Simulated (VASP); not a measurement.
# TeMoS in VASP: density of states with PBE+D3(BJ)

Aim: the density of states of TeMoS with PBE+D3(BJ).

All numbers are computed with VASP 6.6.1; they aren't measurements. Logs are shortened: lines on timing, memory, paths and dates and some standing lists are left out, and cuts for length are marked.

### 1 Starting point

The cell holds a slab with vacuum, 3 atoms: a = 3.278 Å, b = 3.278 Å, c = 32.000 Å, α = 90.00°, β = 90.00°, γ = 120.00°.

The cell was built by a generator and needn't be a form met in nature.

### 2 Density of states, PBE+D3(BJ)

Contents of POSCAR:

```
TeMoS
1.0
    3.2776225630      0.0000000000      0.0000000000
   -1.6388112815      2.8385044036      0.0000000000
    0.0000000000      0.0000000000     32.0000000000
Mo S Te
1 1 1
Direct
    0.0000000000      0.0000000000      0.5056750048
    0.3333333333      0.6666666667      0.5519165772
    0.6666666667      0.3333333333      0.4424084180
```

Contents of INCAR.step1:

```
ALGO = Fast
DIPOL = 0.5 0.5 0.500
EDIFF = 1E-6
ENCUT = 520
GGA = PE
IDIPOL = 3
ISIF = 2
ISMEAR = 0
IVDW = 12
LASPH = T
LCHARG = T
LDIPOL = T
LMAXMIX = 4
LREAL = F
LWAVE = F
NBANDS = 20
NELM = 100
PREC = Accurate
SIGMA = 0.02
```

Contents of KPOINTS.step1:

```
k-points
0
Gamma
  12 12 1
```

Contents of INCAR.step2:

```
ALGO = Fast
DIPOL = 0.5 0.5 0.500
EDIFF = 1E-6
ENCUT = 520
GGA = PE
ICHARG = 11
IDIPOL = 3
ISIF = 2
ISMEAR = -5
IVDW = 12
LASPH = T
LCHARG = F
LDIPOL = T
LMAXMIX = 4
LORBIT = 11
LREAL = F
LWAVE = F
NEDOS = 2001
NELM = 100
PREC = Accurate
SIGMA = 0.02
```

Contents of KPOINTS.step2:

```
k-points
0
Gamma
  18 18 1
```

Potentials or basis: VASP PAW PBE potentials, release 64 (Mo_sv, S, Te).

Run with:

```
$ cat potpaw_PBE.64/Mo_sv/POTCAR potpaw_PBE.64/S/POTCAR potpaw_PBE.64/Te/POTCAR > POTCAR
$ cp INCAR.step1 INCAR
$ cp KPOINTS.step1 KPOINTS
$ mpirun -np 1 vasp_std > vasp.out
$ cp INCAR.step2 INCAR
$ cp KPOINTS.step2 KPOINTS
$ mpirun -np 1 vasp_std > vasp.out
```

OUTCAR:

```text
EDIFF = 1E-6
   ENCUT = 520
   GGA = PE
   ICHARG = 11
   ISIF = 2
   ISMEAR = -5
   IVDW = 12
   LASPH = T
   LORBIT = 11
   LREAL = F
   NELM = 100
   PREC = Accurate
 IVDW          = 12

 ion  position               nearest neighbor table
   1  0.000  0.000  0.506-   2 2.40   2 2.40   2 2.40   3 2.77   3 2.77   3 2.77
   2  0.333  0.667  0.552-   1 2.40   1 2.40   1 2.40
   3  0.667  0.333  0.442-   1 2.77   1 2.77   1 2.77

  LATTYP: Found a hexagonal cell.
 ALAT       =     3.2776225630
 C/A-ratio  =     9.7631741864

  Lattice vectors:

 A1 = (   3.2776225630,   0.0000000000,   0.0000000000)
 A2 = (  -1.6388112815,   2.8385044036,   0.0000000000)
 A3 = (   0.0000000000,   0.0000000000,  32.0000000000)

Analysis of symmetry for initial positions (statically):
=====================================================================
 Subroutine PRICEL returns:
 Original cell was already a primitive cell.

 Routine SETGRP: Setting up the symmetry group for a
 hexagonal supercell.

 Subroutine GETGRP returns: Found  6 space group operations
 (whereof  6 operations were pure point group operations)
 out of a pool of 24 trial point group operations.

The static configuration has the point symmetry C_3v.

Analysis of symmetry for dynamics (positions and initial velocities):
=====================================================================
 Subroutine PRICEL returns:
 Original cell was already a primitive cell.

 Routine SETGRP: Setting up the symmetry group for a
 hexagonal supercell.

 Subroutine GETGRP returns: Found  6 space group operations
 (whereof  6 operations were pure point group operations)
 out of a pool of 24 trial point group operations.

The dynamic configuration has the point symmetry C_3v.

 Subroutine INISYM returns: Found  6 space group operations
 (whereof  6 operations are pure point group operations),
 and found     1 'primitive' translations

----------------------------------------------------------------------------------------

                                     Primitive cell

  volume of cell :     297.7135

  direct lattice vectors                    reciprocal lattice vectors
     3.277622563  0.000000000  0.000000000     0.305099193  0.176149101  0.000000000
    -1.638811281  2.838504404  0.000000000     0.000000000  0.352298203  0.000000000
     0.000000000  0.000000000 32.000000000     0.000000000  0.000000000  0.031250000

  length of vectors
     3.277622563  3.277622563 32.000000000     0.352298203  0.352298203  0.031250000

  position of ions in fractional coordinates (direct lattice)
     0.000000000  0.000000000  0.505675005
     0.333333333  0.666666667  0.551916577
     0.666666667  0.333333333  0.442408418

  ion indices of the primitive-cell ions
   primitive index   ion index
                 1           1
                 2           2
                 3           3

----------------------------------------------------------------------------------------

 KPOINTS: k-points

Automatic generation of k-mesh.
 Grid dimensions read from file:
 generate k-points for:   18   18    1

 Generating k-lattice:

  Cartesian coordinates                     Fractional coordinates (reciprocal lattice)
     0.016949955  0.009786061  0.000000000     0.055555556  0.000000000  0.000000000
     0.000000000  0.019572122  0.000000000     0.000000000  0.055555556  0.000000000
     0.000000000  0.000000000  0.031250000     0.000000000  0.000000000  1.000000000

  Length of vectors
     0.019572122  0.019572122  0.031250000

  Shift w.r.t. Gamma in fractional coordinates (k-lattice)
     0.000000000  0.000000000  0.000000000

 TETIRR: Found    169 inequivalent tetrahedra from     1944

 Subroutine IBZKPT returns following result:
 ===========================================

 Found     37 irreducible k-points:

 Following reciprocal coordinates:
            Coordinates               Weight
  0.000000  0.000000  0.000000      1.000000
  0.055556  0.000000  0.000000      6.000000
  0.111111  0.000000  0.000000      6.000000
  0.166667 -0.000000  0.000000      6.000000
  0.222222 -0.000000  0.000000      6.000000
  0.277778 -0.000000  0.000000      6.000000
[... 16 lines left out ...]
  0.333333  0.111111  0.000000     12.000000
  0.388889  0.111111  0.000000     12.000000
 [... further k-points ...]
   k-points           NKPTS =     37   k-points in BZ     NKDIM =     37   number of bands    NBANDS=     17
   number of dos      NEDOS =   2001   number of ions     NIONS =      3
   total plane-waves  NPLWV = 138240
   dimension x,y,z NGX =    24 NGY =   24 NGZ =  240
   dimension x,y,z NGXF=    48 NGYF=   48 NGZF=  480
   ions per type =               1   1   1
   NGX,Y,Z   is equivalent  to a cutoff of  12.17, 12.17, 12.47 a.u.
   NGXF,Y,Z  is equivalent  to a cutoff of  24.35, 24.35, 24.94 a.u.
 SYSTEM =  unknown system
   PREC   = accura    normal or accurate (medium, high low for compatibility)
   ISTART =      0    job   : 0-new  1-cont  2-samecut
   ICHARG =     11    charge: 1-file 2-atom 10-const
   ISPIN  =      1    spin polarized calculation?
   LNONCOLLINEAR =      F non collinear calculations
   LSORBIT =      F    spin-orbit coupling
   LASPH  =      T    aspherical Exc in radial PAW
   ENCUT  =  520.0 eV  38.22 Ry    6.18 a.u.   6.09  6.09 59.50*2*pi/ulx,y,z
   NELM   =    100;   NELMIN=  2; NELMDL=  0     # of ELM steps
   EDIFF  = 0.1E-05   stopping-criterion for ELM
   LREAL  =      F    real-space projection
   EDIFFG = 0.1E-04   stopping-criterion for IOM
   NSW    =      0    number of steps for IOM
   IBRION =     -1    ionic relax: 0-MD 1-quasi-New 2-CG
   NFREE  =      0    steps in history (QN), initial steepest desc. (CG)
   ISIF   =      2    stress and relaxation
   ISYM   =      2    0-nonsym 1-usesym 2-fastsym
   POTIM  = 0.5000    time-step for ionic-motion
   TEBEG  =    0.0;   TEEND  =   0.0 temperature during run
   PSTRESS=    0.0 pullay stress
   NELECT =      26.0000    total number of electrons
   NUPDOWN=      -1.0000    fix difference up-down
   EMIN   =  10.00;   EMAX   =-10.00  energy-range for DOS
   EFERMI =   0.00;   METHOD = LEGACY
   ISMEAR =    -5;   SIGMA  =   0.02  broadening in eV -4-tet -1-fermi 0-gaus
   EFERMI_NEDOS =   21; number of points for ismear=-14 and -15
   IALGO  =     68    algorithm
   IMIX   =      4    mixing-type and parameters
     AMIX     =   0.40;   BMIX     =  1.00
     AMIX_MAG =   1.60;   BMIX_MAG =  1.00
  volume/ion in A,a.u.               =      99.24       669.69
  Fermi-wavevector in a.u.,A,eV,Ry     =   0.726329  1.372562  7.177797  0.527553
  Thomas-Fermi vector in A             =   1.817274
   LORBIT       =     11    0 simple, 1 ext, 2 COOP (PROOUT), +10 PAW based schemes
   GGA     = PE    functional components
   LHFCALC =     F    Hartree Fock is set to
   AEXX    =    0.0000 exact exchange contribution
   IVDW    =    12    specifies the selected vdW correction
   LEPSILON=     F    determine dielectric tensor
   LRPA    =     F    only Hartree local field effects (RPA)
 non-spin polarized calculation
 RMM-DIIS sequential band-by-band and
 Fermi weights with tetrahedron method with Bloechl corrections
  energy-cutoff  :      520.00
  volume of cell :      297.71
 maximum number of plane-waves:      8088

 number of electron      26.0000001 magnetization

 dipolmoment           0.000000      0.000000      0.068179 electrons x Angstroem

 Free energy of the ion-electron system (eV)
  ---------------------------------------------------
  ext. energy  EPLUGINS =         0.00000000
  ---------------------------------------------------
  free energy    TOTEN  =       -19.24609006 eV

  energy without entropy =      -19.24609006  energy(sigma->0) =      -19.24609006

 E-fermi :  -2.0486     XC(G=0):  -2.6137

 val. band max:       -2.0583187105   @ k =   0.3333   0.3333   0.0000
 cond. band min:      -1.6682458886   @ k =   0.2778   0.2222   0.0000
 fundamental gap:      0.3900728220
 Fermi energy:        -2.0486266817

 k-point     1 :       0.0000    0.0000    0.0000
  band No.  band energies     occupation
      1     -63.2474      2.00000
      2     -37.3761      2.00000
      3     -37.2401      2.00000
      4     -37.2401      2.00000
      5     -16.1206      2.00000
      6     -15.2597      2.00000
[... 9 lines left out ...]
     16       1.3165      0.00000
     17       2.2912      0.00000

 k-point     2 :       0.0556    0.0000    0.0000
  band No.  band energies     occupation
      1     -63.2466      2.00000
      2     -37.3745      2.00000
      3     -37.2484      2.00000
      4     -37.2420      2.00000
      5     -16.0725      2.00000
      6     -15.2297      2.00000
[... 9 lines left out ...]
     16       1.3765      0.00000
     17       2.3470      0.00000

 k-point     3 :       0.1111    0.0000    0.0000
  band No.  band energies     occupation
      1     -63.2444      2.00000
      2     -37.3699      2.00000
      3     -37.2722      2.00000
      4     -37.2476      2.00000
      5     -15.9324      2.00000
      6     -15.1392      2.00000
[... 392 lines left out ...]
 k-point    23 :       0.3333    0.1111    0.0000
  band No.  band energies     occupation
      1     -63.2242      2.00000
      2     -37.4735      2.00000
      3     -37.3267      2.00000
      4     -37.3141      2.00000
      5     -14.7528      2.00000
      6     -13.4297      2.00000
[... 9 lines left out ...]
     16       0.6649      0.00000
     17       1.4894      0.00000

 k-point    24 :       0.3889    0.1111    0.0000
  band No.  band energies     occupation
      1     -63.2222      2.00000
      2     -37.4934      2.00000
      3     -37.3229      2.00000
      4     -37.3205      2.00000
      5     -14.6547      2.00000
      6     -13.0481      2.00000
[... 9 lines left out ...]
     16       0.7363      0.00000
     17       1.4633      0.00000

 [... further k-points ...]

------------------------ aborting loop because EDIFF is reached ----------------------------------------

 vacuum level on the upper side and lower side of the slab       (xc-potential included)         0.645        -0.659

 Edisp (eV)   -1.10329

 E8    (eV) :    -0.5107

  FORCE on cell =-STRESS in cart. coord.  units (eV):
  Direction    XX          YY          ZZ          XY          YZ          ZX
  --------------------------------------------------------------------------------------
  -------------------------------------------------------------------------------------
  Total      -0.03278    -0.03278    -0.01403    -0.00000    -0.00000    -0.00000
  in kB      -0.17643    -0.17643    -0.07549    -0.00000    -0.00000    -0.00000
  external pressure =       -0.14 kB  Pullay stress =        0.00 kB

 VOLUME and BASIS-vectors are now :
 -----------------------------------------------------------------------------
  energy-cutoff  :      520.00
  volume of cell :      297.71
      direct lattice vectors                 reciprocal lattice vectors
     3.277622563  0.000000000  0.000000000     0.305099193  0.176149101  0.000000000
    -1.638811281  2.838504404  0.000000000     0.000000000  0.352298203  0.000000000
     0.000000000  0.000000000 32.000000000     0.000000000  0.000000000  0.031250000

 POSITION                                       TOTAL-FORCE (eV/Angst)
 -----------------------------------------------------------------------------------
      0.00000      0.00000     16.18160        -0.000000      0.000000      0.010124
     -0.00000      1.89234     17.66133        -0.000000     -0.000000      0.002473
      1.63881      0.94617     14.15707         0.000000     -0.000000     -0.012598
 -----------------------------------------------------------------------------------
    total drift:                                0.000045     -0.000026      0.000031

  FREE ENERGIE OF THE ION-ELECTRON SYSTEM (eV)
  ---------------------------------------------------
  free  energy   TOTEN  =       -20.3493781515 eV

  energy  without entropy=      -20.3493781515  energy(sigma->0) =      -20.34937815

 vacuum level on the upper side and lower side of the slab         3.420         2.094

 total charge

# of ion       s       p       d       tot
------------------------------------------
    1        2.269   6.175   3.950  12.394
    2        1.360   2.330   0.000   3.689
    3        1.396   1.940   0.074   3.411
--------------------------------------------------
tot          5.025  10.445   4.024  19.494
```

Run time: 3.8 min. Hardware: 1 thread of Intel Xeon Platinum 8488C (Sapphire Rapids), shared host; peak memory 0.47 GiB.

What came out:

| Property | Result |
| --- | --- |
| Valence electrons inside the program's atomic spheres | Mo 12.39; S 3.69; Te 3.41 |
| Dispersion energy per atom | -0.368 eV |

Levels at points of the mesh, in eV from the valence-band top:
```
           k point  band 9  band 10  band 11  band 12  band 13  band 14  band 15  band 16  band 17
(0.00, 0.00, 0.00)   -3.10    -3.10    -0.45    -0.45    -0.41     1.56     1.56     3.37     4.35
(0.50, 0.00, 0.00)   -4.09    -3.31    -2.65    -1.41    -0.43     1.43     1.44     3.38     3.49
```

States per cell in windows of 1 eV (zero at the valence-band top; states under -8 eV left out):
| from (eV) | total | Mo1_d | S2_p | Te3_p | Mo1_s | Mo1_p | Te3_s |
| --- | --- | --- | --- | --- | --- | --- | --- |
| -8.0 | 0.00 | 0.00 | 0.00 | 0.00 | 0.00 | 0.00 | 0.00 |
| -7.0 | 0.38 | 0.04 | 0.03 | 0.10 | 0.02 | 0.00 | 0.00 |
| -6.0 | 2.33 | 0.34 | 0.42 | 0.32 | 0.09 | 0.04 | 0.02 |
| -5.0 | 1.90 | 0.41 | 0.34 | 0.26 | 0.04 | 0.03 | 0.02 |
| -4.0 | 3.33 | 0.94 | 0.78 | 0.30 | 0.04 | 0.05 | 0.03 |
| -3.0 | 2.74 | 0.54 | 0.41 | 0.56 | 0.02 | 0.07 | 0.04 |
| -2.0 | 1.16 | 0.46 | 0.15 | 0.12 | 0.01 | 0.01 | 0.01 |
| -1.0 | 2.51 | 1.18 | 0.26 | 0.30 | 0.00 | 0.02 | 0.01 |
| 0.0 | 1.58 | 0.85 | 0.08 | 0.19 | 0.00 | 0.01 | 0.02 |
| 1.0 | 2.48 | 1.46 | 0.20 | 0.29 | 0.01 | 0.01 | 0.01 |
| 2.0 | 1.53 | 0.76 | 0.17 | 0.07 | 0.01 | 0.01 | 0.01 |
| 3.0 | 2.41 | 0.96 | 0.21 | 0.20 | 0.04 | 0.02 | 0.03 |
| 4.0 | 0.06 | 0.00 | 0.00 | 0.00 | 0.00 | 0.00 | 0.00 |
| 5.0 | 0.00 | 0.00 | 0.00 | 0.00 | 0.00 | 0.00 | 0.00 |
| 6.0 | 0.00 | 0.00 | 0.00 | 0.00 | 0.00 | 0.00 | 0.00 |

Spin-orbit coupling is left out, which matters for the levels of Te.
